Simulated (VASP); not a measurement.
**RbCdF₃ in VASP 6.6.1, single-point calculation**

INCAR

```
ALGO = VeryFast
LDAUTYPE = 2
LCHARG = .FALSE.
LWAVE = .FALSE.
LMAXMIX = 4
PREC = Accurate
ISMEAR = -1
NBANDS = 29
GGA = PE
IBRION = -1
LREAL = .FALSE.
LDAUJ = 0 0 0
ISIF = 2
NELM = 62
ENCUT = 520
LDAUU = 0 3.0 0
LASPH = .TRUE.
LDAU = .TRUE.
SIGMA = 0.02
EDIFF = 1E-7
LDAUL = -1 2 -1
NSW = 0
```

KPOINTS

```
KPOINTS created by Atomic Simulation Environment
0
Gamma
6 6 6
0 0 0
```

POSCAR

```
Rb Cd F
 1.0000000000000000
     4.1938613730999998    0.0000000000000000    0.0000000000000000
     0.0000000000000000    4.1938613730999998    0.0000000000000000
     0.0000000000000000    0.0000000000000000    4.1938613730999998
 Rb  Cd  F
   1   1   3
Cartesian
  0.0000000000000000  0.0000000000000000  0.0000000000000000
  2.0969306865499999  2.0969306865499999  2.0969306865499999
  2.0969306865499999  2.0969306865499999  0.0000000000000000
  2.0969306865499999  0.0000000000000000  2.0969306865499999
  0.0000000000000000  2.0969306865499999  2.0969306865499999
```

The recommended PBE PAW datasets give the neutral cell 42 valence electrons.

Command

```
mpirun -np 1 vasp_std
```

OSZICAR

```
N       E                     dE             d eps       ncg     rms          rms(c)
RMM:   1     0.541491701281E+03    0.54149E+03   -0.17946E+04   580   0.124E+03
RMM:   2     0.128814568174E+03   -0.41268E+03   -0.45294E+03   580   0.334E+02
RMM:   3     0.151820287064E+02   -0.11363E+03   -0.11688E+03   580   0.165E+02
RMM:   4    -0.147120723535E+02   -0.29894E+02   -0.22199E+02   580   0.800E+01
RMM:   5    -0.193087503050E+02   -0.45967E+01   -0.40015E+01   580   0.333E+01
RMM:   6    -0.202210407577E+02   -0.91229E+00   -0.81612E+00   580   0.146E+01
RMM:   7    -0.204602644069E+02   -0.23922E+00   -0.22609E+00   580   0.709E+00
RMM:   8    -0.205455963196E+02   -0.85332E-01   -0.82236E-01   580   0.413E+00
RMM:   9    -0.205901163652E+02   -0.44520E-01   -0.43935E-01  1960   0.260E+00
RMM:  10    -0.206070344487E+02   -0.16918E-01   -0.12595E-01  2100   0.120E+00
...
RMM:  17    -0.182389725454E+02   -0.19494E-03   -0.11098E-03  1698   0.169E-01    0.565E-02
RMM:  18    -0.182390397324E+02   -0.67187E-04   -0.39642E-04  1947   0.802E-02    0.113E-02
RMM:  19    -0.182390617453E+02   -0.22013E-04   -0.14715E-04  1976   0.453E-02    0.160E-02
RMM:  20    -0.182390690615E+02   -0.73162E-05   -0.60706E-05  2024   0.274E-02    0.243E-03
RMM:  21    -0.182390725257E+02   -0.34641E-05   -0.23443E-05  1931   0.159E-02    0.409E-03
RMM:  22    -0.182390737905E+02   -0.12648E-05   -0.97594E-06  1877   0.108E-02    0.345E-04
RMM:  23    -0.182390743594E+02   -0.56897E-06   -0.39147E-06  1742   0.639E-03    0.121E-03
RMM:  24    -0.182390745842E+02   -0.22478E-06   -0.16229E-06  1569   0.414E-03    0.570E-05
RMM:  25    -0.182390746796E+02   -0.95346E-07   -0.66887E-07  1264   0.252E-03
   1 F= -.18239075E+02 E0= -.18239075E+02  d E =-.164866E-11
```

Standard output (part)

```
POSCAR found type information on POSCAR RbCdF
 POSCAR found :  3 types and       5 ions
 LDA part: xc-table for (Slater+PW92), standard interpolation
 POSCAR, INCAR and KPOINTS ok, starting setup
 WAVECAR not read
 entering main loop
WARNING in EDDRMM: call to ZHEGV failed, returncode =   6  3     25
 num prob RMM:  24    -0.182390745842E+02   -0.22478E-06   -0.16229E-06  1569   0.414E-03    0.570E-05
 num prob RMM:  25    -0.182390746796E+02   -0.95346E-07   -0.66887E-07  1264   0.252E-03
```

From OUTCAR

```
k-points           NKPTS =     20   k-points in BZ     NKDIM =     20   number of bands    NBANDS=     29

   NELECT =      42.0000    total number of electrons

   dimension x,y,z NGX =    32 NGY =   32 NGZ =   32
   dimension x,y,z NGXF=    64 NGYF=   64 NGZF=   64

  energy-cutoff  :      520.00
  volume of cell :       73.76
      direct lattice vectors                 reciprocal lattice vectors
     4.193861373  0.000000000  0.000000000     0.238443742  0.000000000  0.000000000
     0.000000000  4.193861373  0.000000000     0.000000000  0.238443742  0.000000000
     0.000000000  0.000000000  4.193861373     0.000000000  0.000000000  0.238443742

 k-points in reciprocal lattice and weights: KPOINTS created by Atomic Simulation Env
   0.00000000  0.00000000  0.00000000       0.005
   0.16666667  0.00000000  0.00000000       0.028
   0.33333333  0.00000000  0.00000000       0.028
   0.50000000  0.00000000  0.00000000       0.014
   0.16666667  0.16666667  0.00000000       0.056
   0.33333333  0.16666667  0.00000000       0.111
   0.50000000  0.16666667  0.00000000       0.056
   0.33333333  0.33333333  0.00000000       0.056
   ...

 E-fermi :   0.2164

 k-point     1 :       0.0000    0.0000    0.0000
  band No.  band energies     occupation
      1     -24.3320      2.00000
      2     -21.8183      2.00000
      3     -21.5397      2.00000
      4     -21.5397      2.00000
      5      -8.4464      2.00000
      6      -8.4464      2.00000
      7      -8.4464      2.00000
      8      -6.5369      2.00000
      9      -6.5369      2.00000
     10      -6.5369      2.00000
     11      -5.9767      2.00000
     12      -5.9767      2.00000
     13      -4.1667      2.00000
     14      -4.1667      2.00000
     15      -4.1667      2.00000
     16      -2.5606      2.00000
     17      -2.5606      2.00000
     18      -2.5606      2.00000
     19      -2.2979      2.00000
     20      -2.2979      2.00000
     21      -2.2979      2.00000
     22       3.6164      0.00000
     23       7.6329      0.00000
     24       7.6329      0.00000
     25       9.8005      0.00000
     26      10.5570      0.00000
     27      10.5570      0.00000
     28      13.4094      0.00000
     29      13.4640      0.00000

 k-point     2 :       0.1667    0.0000    0.0000
  band No.  band energies     occupation
      1     -24.3165      2.00000
      2     -21.8066      2.00000
      3     -21.5391      2.00000
      4     -21.5317      2.00000
      5      -8.4557      2.00000
      6      -8.4337      2.00000
      7      -8.4337      2.00000
      8      -6.6915      2.00000
      9      -6.5776      2.00000
     10      -6.5776      2.00000
     11      -6.5356      2.00000
     12      -5.9765      2.00000
     13      -4.1586      2.00000
     14      -4.1586      2.00000
     15      -3.5930      2.00000
     16      -2.6124      2.00000
     17      -2.5426      2.00000
     18      -2.5426      2.00000
     19      -2.3914      2.00000
     20      -2.2982      2.00000
     21      -2.2982      2.00000
     22       4.1443      0.00000
     23       7.8648      0.00000
     24       7.9383      0.00000
     25       9.8816      0.00000
     26      10.4810      0.00000
     27      10.4810      0.00000
     28      10.6177      0.00000
     29      13.7411      0.00000

 ...

  Total        8.1710863      8.1710863      8.1710863      0.0000000      0.0000000     -0.0000000
  in kB      177.4794876    177.4794876    177.4794876      0.0000000      0.0000000     -0.0000000
  external PRESSURE =     177.4794876 kB  Pullay stress =       0.0000000 kB

 POSITION                                       TOTAL-FORCE (eV/Angst)
 -----------------------------------------------------------------------------------
      0.00000      0.00000      0.00000         0.000000      0.000000      0.000000
      2.09693      2.09693      2.09693         0.000000      0.000000      0.000000
      2.09693      2.09693      0.00000         0.000000      0.000000      0.000000
      2.09693      0.00000      2.09693         0.000000      0.000000      0.000000
      0.00000      2.09693      2.09693         0.000000      0.000000      0.000000
 -----------------------------------------------------------------------------------
    total drift:                                0.000000     -0.000000     -0.000000

  FREE ENERGIE OF THE ION-ELECTRON SYSTEM (eV)
  ---------------------------------------------------
  free  energy   TOTEN  =       -18.2390746796 eV

  energy  without entropy=      -18.2390746796  energy(sigma->0) =      -18.23907468
```

It converged. Results: gap between bands v and c on the k mesh 3.89 eV; least direct gap on the k mesh 5.91 eV; pressure 17.7 GPa. Band v is the last that the valence electrons fill when counted band by band, and c is the next.

On sound settings PBE gives a gap of 3.31 eV on its mesh and a pressure of 19.7 GPa for the intended cell.

The run took about 40 s on one core of a shared host (Intel Xeon Platinum 8488C) and held 0.2 GiB at most.
